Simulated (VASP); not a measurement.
Given:

```
CELL_PARAMETERS angstrom
      1.23072    -2.13166     0.00000
      1.23072     2.13166     0.00000
      0.00000     0.00000     7.19296
ATOMIC_POSITIONS crystal
  C  0.00000 0.00000 0.25000
  C  0.00000 0.00000 0.75000
  C  0.33333 0.66667 0.25000
  C  0.66667 0.33333 0.75000
```

Computed with PBEsol GGA, VASP's PBE PAW potentials (set 64) (plane waves; VASP). Run with 600 eV cut-off, 24×24×8 Γ-centred mesh, Gaussian smearing of 0.050 eV, potentials C.

Without a dispersion term in the relaxation, distances and binding between the weakly bound layers, chains or molecules are unreliable, and so is what depends on them.

Each row applies one change to this cell, which was relaxed at other settings and keeps the small stress of the first row; at a fixed cut-off the stress holds a Pulay part, so it need not integrate to ΔE exactly. Stress is in GPa, positive when the cell is compressed.

```tsv
change	ΔE (meV/atom)	σxx	σyy	σzz	largest shear component, with its sign (GPa)	largest force (eV/Å)
none	0.0	-0.73	-0.73	-0.18	0.00	0.000
biaxial strain of +0.5 % in the xy plane	1.8	-6.44	-6.44	-0.17	0.00	0.000
biaxial strain of -0.5 % in the xy plane	1.6	5.27	5.27	-0.20	0.00	0.000
biaxial strain of +1.0 % in the xy plane	7.0	-11.88	-11.88	-0.15	0.00	0.000
biaxial strain of -1.0 % in the xy plane	6.9	11.55	11.55	-0.21	0.00	0.000
biaxial strain of +1.5 % in the xy plane	15.3	-17.06	-17.06	-0.14	0.00	0.000
biaxial strain of -1.5 % in the xy plane	?	?	?	?	?	?
biaxial strain of +2.0 % in the xy plane	26.7	-21.99	-21.99	-0.12	0.00	0.000
biaxial strain of -2.0 % in the xy plane	28.6	25.05	25.05	-0.25	0.00	0.000
biaxial strain of +2.5 % in the xy plane	41.1	-26.69	-26.69	-0.11	0.00	0.000
biaxial strain of -2.5 % in the xy plane	45.4	32.29	32.29	-0.26	0.00	0.000
biaxial strain of +3.0 % in the xy plane	?	?	?	?	?	?
biaxial strain of -3.0 % in the xy plane	66.4	39.86	39.86	-0.28	0.00	0.000
```

### Question
Complete the blanks.

### Answer

- biaxial strain of -1.5 % in the xy plane, ΔE (meV/atom): 15.8
- biaxial strain of -1.5 % in the xy plane, σxx: 18.14
- biaxial strain of -1.5 % in the xy plane, σyy: 18.14
- biaxial strain of -1.5 % in the xy plane, σzz: -0.23
- biaxial strain of -1.5 % in the xy plane, largest shear component, with its sign (GPa): 0.00
- biaxial strain of -1.5 % in the xy plane, largest force (eV/Å): 0.000
- biaxial strain of +3.0 % in the xy plane, ΔE (meV/atom): 58.4
- biaxial strain of +3.0 % in the xy plane, σxx: -31.14
- biaxial strain of +3.0 % in the xy plane, σyy: -31.14
- biaxial strain of +3.0 % in the xy plane, σzz: -0.10
- biaxial strain of +3.0 % in the xy plane, largest shear component, with its sign (GPa): 0.00
- biaxial strain of +3.0 % in the xy plane, largest force (eV/Å): 0.000

Failed runs are left out, and for metals the shear rows, which the mesh's noise covers.

The compound is C in the graphite structure.
